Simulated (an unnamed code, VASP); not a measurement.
# Cross-check of TaSeS (1T TaSSe monolayer) between VASP and the unnamed code

One calculation is typed for both programs; each brings its own data sets. How far apart do they land? Of the first pair: The structure shown is the start of the unnamed-code relaxation below; VASP solves that cell, so the two are compared at the walk's first step.

Program: the unnamed code. Level of theory: plane waves, with VASP 6.6.1 beside it; PBE. Results are calculated unless marked as measured.

## (1) The structure

The cell holds 3 atoms: 1 Ta, 1 S and 1 Se. Its edges and angles: a = 3.876 Å, b = 3.876 Å, c = 16.250 Å, α = 90.0°, β = 90.0°, γ = 120.0°. As first built, before any earlier steps moved the atoms or strained the cell (in the runner's words): own sheet built from covalent radii; start for a relaxation. Vacuum lies along c.

## (2) the unnamed code: relaxation, PBE

The unnamed code runs on its PAW soft_1 files.

The two programs are compared at the cell with which this relaxation starts, whose forces are those of its first step.

Contents of input.yaml:

```yaml
crystal:
  lattice:
    - [3.8759, 0.0, 0.0]
    - [-1.93795, 3.356628, 0.0]
    - [0.0, 0.0, 16.25]
  atoms:
    - { symbol: Ta, position: [0.0, 0.0, 0.50513127] }
    - { symbol: S, position: [0.33333333, 0.66666667, 0.59755154] }
    - { symbol: Se, position: [0.66666667, 0.33333333, 0.39731718] }
kpoints:
  mp_grid: { grid: [5, 5, 1] }
scf:
  occupations: { method: fermi_dirac, width: 0.05 }
  max_iter: 100
  lower_state_search: "off"
hamiltonian:
  xc: pbe
  pseudopotentials: { kind: paw, paw: { folder: soft_1 } }
relax:
  adjacent_minimum: "off"
  f_tol: 0.05
  max_steps: 40
  cell: { fix: [c, alpha, beta] }
```

The run is started by

```bash
dft run input.yaml --threads 4 --pin off --max-ram 10240MiB --backend cpu --events-out ev --progress --plain --runs-dir out
```

Numbers of over 12 decimals in the logs are rounded to 6 here.

Log:

```text
Engine: dft, aarch64-unknown-linux-gnu
Pseudopotentials: kind: paw
Pseudopotential: Ta, paw, valence charge 13, recommended cutoff 420 eV (normal), soft_1/Ta.paw
Pseudopotential: S, paw, valence charge 6, recommended cutoff 420 eV (normal), soft_1/S.paw
Pseudopotential: Se, paw, valence charge 16, recommended cutoff 420 eV (normal), soft_1/Se.paw
Functional definition: PBE
  parameter kappa = 0.804
  parameter beta = 0.066725
  exchange = pbe_x(kappa = kappa, mu = beta*pi^2/3)
  correlation = pbe_c(beta = beta)
Crystal: 3 atoms, lattice volume = 211.412 Å³
Basis set: ecut = 420 eV, 4183 PW (Γ), exchange–correlation on 54×54×240 points (8 copies of the dense FFT grid, shifted against one another)
Bands: 22, of which v1, the nominal top of the filled ones, is band 18 counted from 1 (17 counted from 0)
Symmetry: 6 space group operations
Space group: P3m1 (ITA 156), of the structure as read, at distance tolerance 6.0e-5 Å
k-points: 5 of 25 (time reversal used)
Non-local potential: Ta, projectors of the file, l = 0: 3, l = 1: 2, l = 2: 2, l = 3: 1
Non-local potential: S, projectors of the file, l = 0: 2, l = 1: 2, l = 2: 1
Non-local potential: Se, projectors of the file, l = 0: 2, l = 1: 2, l = 2: 3, l = 3: 1
PAW form: soft (Blöchl's): semilocal exchange-correlation on the pseudo side does not see the compensation charge
PAW one-centre angular grid: Ta, 590 points (default); XC on 64 Gauss nodes
PAW one-centre angular grid: S, 110 points (default); XC on 64 Gauss nodes
PAW one-centre angular grid: Se, 590 points (default); XC on 64 Gauss nodes
Initial density: superposition of atomic densities (neutral atoms: chi_scale 0, normalization atom)
Initial wavefunctions: pseudopotential atomic-orbital guess
Functional: x = pbe(κ = 0.804, μ = 0.219515), c = pbe(β = 0.066725)
SCF iter   1: F=—  HF=-16306.762514 eV  |F-HF|=—  |Δ(HF+E_count)|=         —  Δρ=3.04e-2  dr2=4.40e0  ethr=3.10e-3  ⟨swp⟩=9.0  Hψ=595  notcnv=0
preconditioner: auto → LDOS  [insulator: Δε(μ)=0.281 eV  Ē_g=7.856 eV  σ=0.050 eV  W_gap=0.84  n_scr=28 (ndim 8)  ℏωp=10.5 eV  f_vac=0.591  D(μ)=1.12/eV (n_scr^D=4)  ε∞_Penn≈2.8  β→1.0]
SCF iter   2: F=—  HF=-16306.222747 eV  |F-HF|=—  |Δ(HF+E_count)|=   5.40e-1  Δρ=2.45e-2  dr2=2.65e0  ethr=3.10e-3  ⟨swp⟩=3.2  Hψ=251  notcnv=0
SCF iter   3: F=—  HF=-16305.864861 eV  |F-HF|=—  |Δ(HF+E_count)|=   3.58e-1  Δρ=6.62e-3  dr2=2.54e-1  ethr=3.10e-3  ⟨swp⟩=3.0  Hψ=203  notcnv=0
SCF iter   4: F=—  HF=-16305.840012 eV  |F-HF|=—  |Δ(HF+E_count)|=   2.48e-2  Δρ=2.57e-3  dr2=5.90e-2  ethr=7.25e-4  ⟨swp⟩=2.4  Hψ=182  notcnv=0
SCF iter   5: F=—  HF=-16305.829336 eV  |F-HF|=—  |Δ(HF+E_count)|=   1.07e-2  Δρ=7.68e-4  dr2=1.80e-3  ethr=1.69e-4  ⟨swp⟩=2.4  Hψ=163  notcnv=0
SCF iter   6: F=—  HF=-16305.829607 eV  |F-HF|=—  |Δ(HF+E_count)|=   2.70e-4  Δρ=3.50e-4  dr2=2.16e-4  ethr=5.14e-6  ⟨swp⟩=2.4  Hψ=177  notcnv=0
SCF iter   7: F=—  HF=-16305.829751 eV  |F-HF|=—  |Δ(HF+E_count)|=   1.44e-4  Δρ=1.20e-4  dr2=2.75e-5  ethr=6.17e-7  ⟨swp⟩=2.0  Hψ=194  notcnv=0
SCF iter   8: F=—  HF=-16305.829791 eV  |F-HF|=—  |Δ(HF+E_count)|=   3.97e-5  Δρ=4.16e-5  dr2=6.36e-6  ethr=7.86e-8  ⟨swp⟩=2.0  Hψ=197  notcnv=0
SCF iter   9: F=—  HF=-16305.829792 eV  |F-HF|=—  |Δ(HF+E_count)|=   1.66e-6  Δρ=8.39e-6  dr2=1.23e-7  ethr=1.82e-8  ⟨swp⟩=2.0  Hψ=138  notcnv=0
SCF iter  10: F=-16305.829793 eV  HF=-16305.829793 eV  |F-HF|=6.98e-8  |Δ(HF+E_count)|=   3.27e-7  Δρ=2.91e-6  dr2=1.15e-8  ethr=2.86e-10  ⟨swp⟩=5.2  Hψ=436  notcnv=0
SCF 1 converged in 10 iterations: F = -16305.829793 eV  dr2 = 1.15e-8
  greatest PAW one-centre occupation: 1.000 electrons in one spin orbital (limit 2), on the Se atom at site 2 (counted from 0), in its partial waves of l = 2
relax step   1: F+E_penalty+E_count = -16305.82979271 eV  Δ(F+E_penalty+E_count) = +0.000e0 eV  max|allowed force component| = 2.244e0 eV/Å  Δτ_max = 0.0000 Å  P = -6.519 GPa  Ω = 211.412 Å³  fix = [c, alpha, beta]  reactions: c -5.285 GPa  (10 SCF iters, dr2 threshold 1.00e-7 eV, accepted)
[...]
relax step   4: F+E_penalty+E_count = -16307.12799951 eV  Δ(F+E_penalty+E_count) = -8.945e-2 eV  max|allowed force component| = 1.967e-1 eV/Å  Δτ_max = 0.1339 Å  P = +0.237 GPa  Ω = 163.935 Å³  energy of the carried Pulay correction = +1.565e-3 eV  fix = [c, alpha, beta]  reactions: c -0.611 GPa  (6 SCF iters, dr2 threshold 3.00e-7 eV, accepted)
[...]
relax step   5: F+E_penalty+E_count = -16307.14417274 eV  Δ(F+E_penalty+E_count) = -1.617e-2 eV  max|allowed force component| = 1.267e-2 eV/Å  Δτ_max = 0.0393 Å  P = -0.048 GPa  Ω = 169.131 Å³  energy of the carried Pulay correction = +1.375e-3 eV  fix = [c, alpha, beta]  reactions: c +0.036 GPa  (6 SCF iters, dr2 threshold 3.00e-7 eV, accepted)
[...]
relax step   6: F+E_penalty+E_count = -16307.14438511 eV  Δ(F+E_penalty+E_count) = -2.124e-4 eV  max|allowed force component| = 1.052e-3 eV/Å  Δτ_max = 0.0033 Å  P = +0.001 GPa  Ω = 168.586 Å³  energy of the carried Pulay correction = +1.394e-3 eV  fix = [c, alpha, beta]  reactions: c +0.001 GPa  (5 SCF iters, dr2 threshold 2.01e-8 eV, accepted)
[...]
relax step   7: F+E_penalty+E_count = -16307.14317813 eV  Δ(F+E_penalty+E_count) = +1.207e-3 eV  max|allowed force component| = 1.738e-3 eV/Å  Δτ_max = 0.0000 Å  P = +0.000 GPa  Ω = 168.586 Å³  fix = [c, alpha, beta]  reactions: c +0.003 GPa  stress off target by 1.10e-3 GPa on what of the cell is left free  SCF on the basis re-selected at this cell (its energy is not comparable with the rows above)  (7 SCF iters)
basis re-selected at this cell: Δ(F+E_penalty+E_count) = +1.207e-3 eV, ΔP = -0.001 GPa vs the last step (what re-selecting the basis moved, of the pressure what is left beyond the Pulay correction that the steps carried, after the strain that the cell walked since its last selection, with what the two solves' SCF thresholds leave and, on support functions, any second-order correction that the steps lacked; it is no measure of the basis error at this ecutwfc). The dense FFT grid was sized anew with the basis: this SCF ran on 24×24×120 points, the steps before it on 27×27×120, so part of this shift can come from that change (see relax.cell in the input reference). [rest of the remark cut]
SCF converged after 7 iterations
Free energy (F): -16307.143178 eV
Harris-Foulkes:  -16307.143178 eV  (|F-HF|=1.82e-11)
Internal energy: -16307.137489 eV  (E = F + TS)
E sigma→0 (E₀):  -16307.140334 eV
Entropy (-TS):   -0.005689 eV (-1.896 meV/atom)
Fermi energy:    1.030156 eV
--- Per-component energies (eV) ---
  E_band       = -892.222346
  E_kinetic    = 607.311123
  E_local      = -18737.460115  (includes V_loc(G=0)·N_el)
  E_nonlocal   = -330.813045
  E_hartree    = 9137.741769
  E_xc         = -494.720044
  E_vxc        = -405.992834  (∫ρ·V_xc dr)
  E_paw        = -11043.155052  (= ΣΔE_a)
  E_vpaw       = -300.750672  (= ΣTr[D̂ρ^β])
  E_aug_tail   = -0.000281  (compensation charges beyond the density's cutoff)
  E_ewald      = 4553.958156
  E_smearing   = -0.005689  (= −TS)
  E_closure    = -0.000000  (closes the sum)
  Σ components = -16307.143178   (vs F -16307.143178, Δ=0.00e0)
--- Forces (eV/Å), atoms counted from 1 ---
  atom   1  Ta    -0.00000000    -0.00000000    -0.00091179
  atom   2  S      0.00000000     0.00000000     0.00173812
  atom   3  Se     0.00000000     0.00000000    -0.00082663
  max |Σ_I F_I| component: 2.97e-7 eV/Å
--- Stress (GPa, compression-positive) ---
       -0.001100       0.000000      -0.000000
        0.000000      -0.001100      -0.000000
       -0.000000      -0.000000       0.002878
  P = ⅓ Tr σ = 0.0002 GPa (0.002 kbar)
--- Relaxed structure (6 steps of the walk, 6 accepted, 1 SCFs on fresh bases) ---
  F+E_penalty+E_count = -16307.14317813 eV   max|allowed force component| = 1.738e-3 eV/Å   (the final SCF, on the basis selected at the relaxed cell)
  cell:  # Å, volume = 168.5862 Å³
    - [3.461139, 0, 0]
    - [-1.730569, 2.997434, 0]
    - [0, 0, 16.25]
  atoms:
    - { symbol: Ta, position: [0, 0, 0.503922] }
    - { symbol: S, position: [0.333333, 0.666667, 0.594936] }
    - { symbol: Se, position: [0.666667, 0.333333, 0.401143] }
```

Run time: 5.1 s. Hardware: 4 threads of Arm Neoverse V2, shared host; peak memory 0.46 GiB.

## (3) VASP: single point, PBE, start cell, pair 1

The same cell, functional, mesh and smearing now go to VASP, with its own data sets.

Lines of VASP's logs that name or quote its potential files are left out.

Contents of INCAR:

```
SYSTEM = TaSeS
PREC = Accurate
ENCUT = 400
EDIFF = 1E-06
NELM = 120
ISMEAR = -1
SIGMA = 0.05
LREAL = .FALSE.
ALGO = Normal
GGA = PE
NBANDS = 17
LASPH = .TRUE.
LORBIT = 11
LWAVE = .FALSE.
LCHARG = .FALSE.
ISIF = 2
GGA_COMPAT = .FALSE.
```

Contents of POSCAR:

```
TaSeS
1.0
    3.8759000000      0.0000000000      0.0000000000
   -1.9379500000      3.3566280000      0.0000000000
    0.0000000000      0.0000000000     16.2500000000
Ta S Se
1 1 1
Direct
    0.0000000000      0.0000000000      0.5051312615
    0.3333333333      0.6666666667      0.5975515692
    0.6666666667      0.3333333333      0.3973171692
```

Contents of KPOINTS:

```
Automatic mesh
0
Gamma
5 5 1
0 0 0
```

The projector-augmented-wave data sets are Ta_pv, S and Se (PBE family, release 64).

The run is started by

```bash
mpirun -np 1 vasp_std
```

Log:

```text
[banner, memory and clock lines left out]
running    1 mpi-ranks, on    1 nodes
 distrk:  each k-point on    1 cores,    1 groups
 distr:  one band on    1 cores,    1 groups

 POSCAR found type information on POSCAR TaS Se
 POSCAR found :  3 types and       3 ions
 LDA part: xc-table for (Slater+PW92), standard interpolation
 POSCAR, INCAR and KPOINTS ok, starting setup
 FFT: planning ... GRIDC
 FFT: planning ... GRID_SOFT
 FFT: planning ... GRID
 WAVECAR not read
 entering main loop
       N       E                     dE             d eps       ncg     rms          rms(c)
DAV:   1     0.107805582653E+03    0.10781E+03   -0.93842E+03   210   0.834E+02
DAV:   2    -0.112296591488E+02   -0.11904E+03   -0.11770E+03   226   0.183E+02
DAV:   3    -0.230515368682E+02   -0.11822E+02   -0.11769E+02   225   0.567E+01
DAV:   4    -0.233223655363E+02   -0.27083E+00   -0.26927E+00   252   0.926E+00
DAV:   5    -0.233285835041E+02   -0.62180E-02   -0.62074E-02   244   0.138E+00    0.105E+01
DAV:   6    -0.210213829703E+02    0.23072E+01   -0.12427E+01   200   0.179E+01    0.551E+00
DAV:   7    -0.209019744601E+02    0.11941E+00   -0.13665E+00   232   0.540E+00    0.288E+00
DAV:   8    -0.208704360275E+02    0.31538E-01   -0.29350E-01   212   0.314E+00    0.464E-01
DAV:   9    -0.208664236517E+02    0.40124E-02   -0.30901E-02   225   0.101E+00    0.277E-01
DAV:  10    -0.208660451824E+02    0.37847E-03   -0.16056E-03   228   0.254E-01    0.168E-01
DAV:  11    -0.208656363449E+02    0.40884E-03   -0.10920E-03   215   0.195E-01    0.467E-02
DAV:  12    -0.208655907200E+02    0.45625E-04   -0.77684E-05   251   0.562E-02    0.376E-02
DAV:  13    -0.208655802328E+02    0.10487E-04   -0.33433E-05   208   0.263E-02    0.177E-02
DAV:  14    -0.208656010033E+02   -0.20770E-04   -0.57024E-05   188   0.352E-02    0.134E-02
DAV:  15    -0.208656229474E+02   -0.21944E-04   -0.27388E-06   219   0.967E-03    0.775E-03
DAV:  16    -0.208656836489E+02   -0.60702E-04   -0.19330E-05   200   0.138E-02    0.462E-03
DAV:  17    -0.208657080493E+02   -0.24400E-04   -0.10057E-06   178   0.414E-03    0.178E-03
DAV:  18    -0.208657461096E+02   -0.38060E-04   -0.98142E-07   169   0.350E-03    0.870E-04
DAV:  19    -0.208657620095E+02   -0.15900E-04   -0.44709E-07   167   0.221E-03    0.945E-04
DAV:  20    -0.208657670183E+02   -0.50088E-05   -0.17628E-07   161   0.151E-03    0.214E-04
DAV:  21    -0.208657692336E+02   -0.22153E-05   -0.12334E-07   142   0.958E-04    0.461E-04
DAV:  22    -0.208657694875E+02   -0.25385E-06   -0.11326E-08    98   0.373E-04
   1 F= -.20865769E+02 E0= -.20858982E+02  d E =-.135743E-01
```

OUTCAR, selected parts (step 3):

```text
ion  position               nearest neighbor table
   1  0.000  0.000  0.505-   2 2.70   2 2.70   2 2.70   3 2.84   3 2.84   3 2.84
   2  0.333  0.667  0.598-   1 2.70   1 2.70   1 2.70
   3  0.667  0.333  0.397-   1 2.84   1 2.84   1 2.84

  LATTYP: Found a hexagonal cell.
 ALAT       =     3.8759000000
 C/A-ratio  =     4.1925746278

 Subroutine GETGRP returns: Found  6 space group operations
 (whereof  6 operations were pure point group operations)

The static configuration has the point symmetry C_3v.

 Found      5 irreducible k-points:

   k-points           NKPTS =      5   k-points in BZ     NKDIM =      5   number of bands    NBANDS=     17

   dimension x,y,z NGX =    28 NGY =   28 NGZ =  108
   dimension x,y,z NGXF=    56 NGYF=   56 NGZF=  216

   ENCUT  =  400.0 eV  29.40 Ry    5.42 a.u.   6.32  6.32 26.50*2*pi/ulx,y,z

   NELECT =      23.0000    total number of electrons

 k-points in reciprocal lattice and weights: Automatic mesh
   0.00000000  0.00000000  0.00000000       0.040
   0.20000000  0.00000000  0.00000000       0.240
   0.40000000  0.00000000  0.00000000       0.240
   0.20000000  0.20000000  0.00000000       0.240
   0.40000000  0.20000000  0.00000000       0.240

 average (electrostatic) potential at core
       1 -46.8547       2 -93.8534       3 -60.4347

 E-fermi :  -2.1375

 k-point     1 :       0.0000    0.0000    0.0000
  band No.  band energies     occupation
    ...
      9      -3.9645      2.00000
     10      -2.9658      2.00000
     11      -2.9658      2.00000
     12      -2.1384      1.00883
     13      -2.1384      1.00883
     14      -1.6906      0.00026
     15       0.7482      0.00000
     16       0.7482      0.00000
     17       0.9578      0.00000

 k-point     2 :       0.2000    0.0000    0.0000
  band No.  band energies     occupation
    ...
      8      -5.2594      2.00000
      9      -4.7276      2.00000
     10      -3.7201      2.00000
     11      -3.6542      2.00000
     12      -2.2536      1.82143
     13      -1.4160      0.00000
     14      -1.0732      0.00000
     15       0.1731      0.00000
     16       0.6795      0.00000
     17       2.1075      0.00000

 k-point     3 :       0.4000    0.0000    0.0000
  band No.  band energies     occupation
    ...
      8      -5.2839      2.00000
      9      -5.2575      2.00000
     10      -4.3290      2.00000
     11      -3.9344      2.00000
     12      -2.5877      1.99975
     13      -1.0570      0.00000
     14      -0.8183      0.00000
     15       0.8995      0.00000
     16       1.0374      0.00000
     17       1.9509      0.00000

  Total       -9.4318881     -9.4318889     -6.9729664     -0.0000000     -0.0000000      0.0000000
  in kB      -71.4792656    -71.4792715    -52.8444048     -0.0000000     -0.0000000      0.0000000
  external PRESSURE =     -65.2676473 kB  Pullay stress =       0.0000000 kB

  energy-cutoff  :      400.00
  volume of cell :      211.41
      direct lattice vectors                 reciprocal lattice vectors
     3.875900000  0.000000000  0.000000000     0.258004592  0.148959015  0.000000000
    -1.937950000  3.356628000  0.000000000     0.000000000  0.297918030  0.000000000
     0.000000000  0.000000000 16.250000000     0.000000000  0.000000000  0.061538462

 POSITION                                       TOTAL-FORCE (eV/Angst)
 -----------------------------------------------------------------------------------
      0.00000      0.00000      8.20838         0.000000     -0.000000     -0.212339
     -0.00000      2.23775      9.71021        -0.000000     -0.000000     -2.022275
      1.93795      1.11888      6.45640        -0.000000      0.000000      2.234614
 -----------------------------------------------------------------------------------
    total drift:                                0.000000     -0.000000     -0.000299

  FREE ENERGIE OF THE ION-ELECTRON SYSTEM (eV)
  ---------------------------------------------------
  free  energy   TOTEN  =       -20.8657694875 eV

  energy  without entropy=      -20.8521951425  energy(sigma->0) =      -20.85898231

 total charge
# of ion       s       p       d       tot
------------------------------------------
    1        0.273   6.095   1.998   8.366
    2        1.351   2.280   0.000   3.630
    3        1.473   2.247   0.026   3.747
--------------------------------------------------
tot          3.098  10.621   2.024  15.743

[... 2 further parts left out ...]
```

This run has no spin polarisation. Its electron count is odd, so without a moment it is a metal by construction.

## (4) Side by side

Known differences besides the potentials themselves: the data sets hold 35 valence electrons in the unnamed code (on its PAW soft_1 files) and 23 in VASP; the cutoff is 420 eV in the unnamed code and 400 eV in VASP. Total energies have different zeros and are not compared.

Forces (eV/Å; atoms numbered as in POSCAR):

```csv
atom,"unnamed code x, y, z","VASP x, y, z"
Ta1,"0.000, 0.000, -0.219","0.000, 0.000, -0.212"
S2,"0.000, 0.000, -2.025","0.000, 0.000, -2.022"
Se3,"0.000, 0.000, 2.244","0.000, 0.000, 2.235"
```

The forces differ by 4.0 meV/Å r.m.s., which is 0.4 % of the r.m.s. force of 1.007 eV/Å (both taken over all components). Where the cell holds vacuum, a pressure given here is an average over it and none of the material.

## (5) the unnamed code: relaxation, PBE

This run makes the geometry at which the two programs are then compared.

The structure compared here is the end of the unnamed-code relaxation.

This is the run of step 2 again, met here at its other cell.

## (6) VASP: single point, PBE, cell relaxed in part, pair 2

The same cell, functional, mesh and smearing now go to VASP, with its own data sets.

Changes to INCAR since step 3:

```diff
@@ -2,3 +2,3 @@
 PREC = Accurate
-ENCUT = 400
+ENCUT = 500
 EDIFF = 1E-06
```

Contents of POSCAR:

```
TaSeS
1.0
    3.4611388277      0.0000000000      0.0000000000
   -1.7305694138      2.9974341508      0.0000000000
    0.0000000000      0.0000000000     16.2500000000
Ta S Se
1 1 1
Direct
    0.0000000000      0.0000000000      0.5039215194
    0.3333333333      0.6666666667      0.5949356619
    0.6666666667      0.3333333333      0.4011428088
```

KPOINTS is that of step 3.

The run is started by

```bash
mpirun -np 1 vasp_std
```

Log:

```text
[... set-up lines as in an earlier step ...]
 entering main loop
       N       E                     dE             d eps       ncg     rms          rms(c)
DAV:   1     0.114970713004E+03    0.11497E+03   -0.10413E+04   210   0.100E+03
DAV:   2    -0.131847140462E+02   -0.12816E+03   -0.12651E+03   215   0.205E+02
DAV:   3    -0.234898817785E+02   -0.10305E+02   -0.10269E+02   226   0.575E+01
DAV:   4    -0.236529866011E+02   -0.16310E+00   -0.16287E+00   252   0.805E+00
[...]
DAV:  18    -0.221742838669E+02   -0.38726E-04   -0.22458E-06   186   0.448E-03    0.193E-03
DAV:  19    -0.221742939185E+02   -0.10052E-04   -0.69911E-07   179   0.257E-03    0.116E-03
DAV:  20    -0.221742945960E+02   -0.67751E-06   -0.22195E-08   171   0.738E-04
   1 F= -.22174295E+02 E0= -.22171458E+02  d E =-.567244E-02
```

Hardware: 1 MPI rank of Intel Xeon 6975P-C (Granite Rapids), shared host.

From OUTCAR (step 6):

```text
  Total        0.0177709      0.0177709      0.0595214      0.0000000      0.0000000      0.0000000
  in kB        0.1688874      0.1688874      0.5656680      0.0000000      0.0000000      0.0000000
  external PRESSURE =       0.3011476 kB  Pullay stress =       0.0000000 kB

 POSITION                                       TOTAL-FORCE (eV/Angst)
 -----------------------------------------------------------------------------------
      0.00000      0.00000      8.18872         0.000000     -0.000000      0.022107
     -0.00000      1.99829      9.66770         0.000000      0.000000      0.012572
      1.73057      0.99914      6.51857        -0.000000      0.000000     -0.034679
 -----------------------------------------------------------------------------------
    total drift:                               -0.000000     -0.000000     -0.000161

  FREE ENERGIE OF THE ION-ELECTRON SYSTEM (eV)
  ---------------------------------------------------
  free  energy   TOTEN  =       -22.1742945960 eV

  energy  without entropy=      -22.1686221554  energy(sigma->0) =      -22.17145838

[... 1 part as in an earlier step ...]

[... 2 further parts left out ...]
[key lines of the parts left out:]
E-fermi :  -1.1281
```

[end of part 1 of 2]

[Lines on the potential files, build, host, timing and source positions are cut from VASP's logs without a mark.]

[Logs are printed without paths, hosts, clocks, repeated set-up lines and the standing remarks that a program may print on its own settings, such as how far it seeks lower states.]

[Hosts, paths, dates, database ids (printed as entryN), source tags and the programs' standing remarks are cut or masked in the printed files.]

[VASP runs that did not converge can be left out without a line of their own.]
